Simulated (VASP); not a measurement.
Calculation: PBE GGA with D3 dispersion (Becke-Johnson damping), VASP's PBE PAW potentials (set 64) (plane waves; VASP).

The input files of a VASP run:

POSCAR:
```
Ge
2.8491220
  0.0000000000   0.9999999201   0.9999999201
  0.9999999201   0.0000000000   0.9999999201
  0.9999999201   0.9999999201   0.0000000000
Ge
2
Cartesian
  0.0000000000   0.0000000000   0.0000000000
  0.4999999600   0.4999999600   0.4999999600
```

**INCAR**
```
ALGO = Normal
EDIFF = 1E-7
ENCUT = 520
GGA = PE
ICHARG = 11
ISMEAR = 0
IVDW = 12
LASPH = .TRUE.
LCHARG = .FALSE.
LMAXMIX = 4
LORBIT = 11
LREAL = .FALSE.
LWAVE = .FALSE.
NELM = 100
PREC = Accurate
SIGMA = 0.05
SYSTEM = Ge
```

File KPOINTS:
```
k-points along high-symmetry lines
15
Line-mode
Reciprocal
  0.000000   0.000000   0.000000 ! GAMMA
  0.500000   0.000000   0.500000 ! X

  0.500000   0.000000   0.500000 ! X
  0.625000   0.250000   0.625000 ! U

  0.375000   0.375000   0.750000 ! K
  0.000000   0.000000   0.000000 ! GAMMA

  0.000000   0.000000   0.000000 ! GAMMA
  0.500000   0.500000   0.500000 ! L

  0.500000   0.500000   0.500000 ! L
  0.500000   0.250000   0.750000 ! W

  0.500000   0.250000   0.750000 ! W
  0.500000   0.000000   0.500000 ! X
```

POTCAR, in this order: Ge_d (PBE.64 set). Program: vasp_std. Read from the step before: CHGCAR.

The resulting files:

OSZICAR:
```
       N       E                     dE             d eps       ncg     rms          rms(c)
DAV:   1     0.163058474097E+03    0.16306E+03   -0.15480E+04  3312   0.421E+03
DAV:   2     0.138233115109E+02   -0.14924E+03   -0.14700E+03  3250   0.531E+02
DAV:   3    -0.652882185126E+01   -0.20352E+02   -0.20036E+02  3556   0.146E+02
DAV:   4    -0.719587224108E+01   -0.66705E+00   -0.66053E+00  3642   0.298E+01
DAV:   5    -0.720824625067E+01   -0.12374E-01   -0.12230E-01  3604   0.416E+00
DAV:   6    -0.720859936847E+01   -0.35312E-03   -0.35307E-03  3698   0.636E-01
DAV:   7    -0.720861542598E+01   -0.16058E-04   -0.16058E-04  3966   0.127E-01
DAV:   8    -0.720861597742E+01   -0.55144E-06   -0.55097E-06  3732   0.205E-02
DAV:   9    -0.720861600703E+01   -0.29613E-07   -0.29990E-07  3028   0.431E-03
   1 F= -.77899740E+01 E0= -.77885241E+01  d E =-.289972E-02
```

**OUTCAR**
```
 val. band max:        4.7860929079   @ k =   0.0000   0.0000   0.0000

 cond. band min:       4.9064196134   @ k =   0.5000   0.5000   0.5000



 k-point     1 :       0.0000    0.0000    0.0000
  band No.  band energies     occupation
      1     -19.9998      2.00000
      2     -19.9998      2.00000
      3     -19.9998      2.00000
      4     -19.9653      2.00000
      5     -19.9653      2.00000
      6     -19.7660      2.00000
      7     -19.7660      2.00000
      8     -19.7660      2.00000
      9     -19.7543      2.00000
     10     -19.7543      2.00000
     11      -7.8246      2.00000
     12       4.6266      2.00000
     13       4.7861      1.40372
     14       4.7861      1.40353
     15       4.7861      1.40353
     16       7.3314      0.00000
     17       7.3314      0.00000
     18       7.3314      0.00000

 k-point     2 :       0.0357    0.0000    0.0357
  band No.  band energies     occupation
      1     -20.0009      2.00000
      2     -20.0003      2.00000
      3     -20.0003      2.00000
      4     -19.9646      2.00000
      5     -19.9630      2.00000
      6     -19.7711      2.00000
      7     -19.7653      2.00000
      8     -19.7653      2.00000
      9     -19.7550      2.00000
     10     -19.7507      2.00000
     11      -7.8042      2.00000
     12       4.0252      2.00000
     13       4.6870      1.99914
     14       4.6870      1.99914
     15       5.3806      0.00000
     16       7.2630      0.00000
     17       7.4565      0.00000
     18       7.4565      0.00000

 k-point     3 :       0.0714    0.0000    0.0714
  band No.  band energies     occupation
      1     -20.0032      2.00000
      2     -20.0017      2.00000
      3     -20.0017      2.00000
      4     -19.9625      2.00000
      5     -19.9568      2.00000
      6     -19.7809      2.00000
      7     -19.7632      2.00000
      8     -19.7632      2.00000
      9     -19.7568      2.00000
     10     -19.7455      2.00000
...
```

The density is held fixed in this step, so its total energy and stress have no physical meaning.

The compound is Ge in the diamond structure. It was relaxed first. The printed band edges suggest a small indirect gap, but there is none: the 28 electrons fill 14 bands, and bands 13 to 15 touch at Γ (4.7861 eV). The log counts all three as valence bands because each is more than half filled by the smearing. Real germanium is a semiconductor, so the closed gap is a miss of this level, run here without spin-orbit coupling.
